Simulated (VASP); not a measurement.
```xyz
2
Lattice="0.0000 2.2405 2.2405 2.2405 0.0000 2.2405 2.2405 2.2405 0.0000" Properties=species:S:1:pos:R:3 pbc="T T T"
Nb     0.0000     0.0000     0.0000
C      2.2405     2.2405     2.2405
```

All values below come from r2SCAN meta-GGA, VASP's PBE PAW potentials (set 64) (plane waves; VASP 6.6.1). Run with 520 eV cut-off, 16×16×16 Γ-centred mesh, tetrahedra with Blöchl corrections, potentials Nb_sv C.

Give the energies of bands 6 to 11 at the high-symmetry points, in eV from the Fermi level.

| band | Γ | X | U | L | W |
|---|---|---|---|---|---|
| 6 | -1.35 | -4.25 | -5.41 | -7.90 | -4.96 |
| 7 | -1.35 | -4.17 | -4.50 | -5.46 | -4.63 |
| 8 | -1.35 | -1.53 | -3.80 | -5.46 | -4.63 |
| 9 | -0.38 | -1.53 | -0.35 | 2.17 | 1.55 |
| 10 | -0.38 | 1.93 | 2.53 | 2.17 | 1.55 |
| 11 | -0.38 | 3.28 | 3.49 | 3.68 | 3.29 |

It has no gap at this level: it comes out as a metal or semimetal.

The compound is NbC in the rock salt structure. It was relaxed first. The electron count is odd and the run is not spin-polarised, which forces a metal.
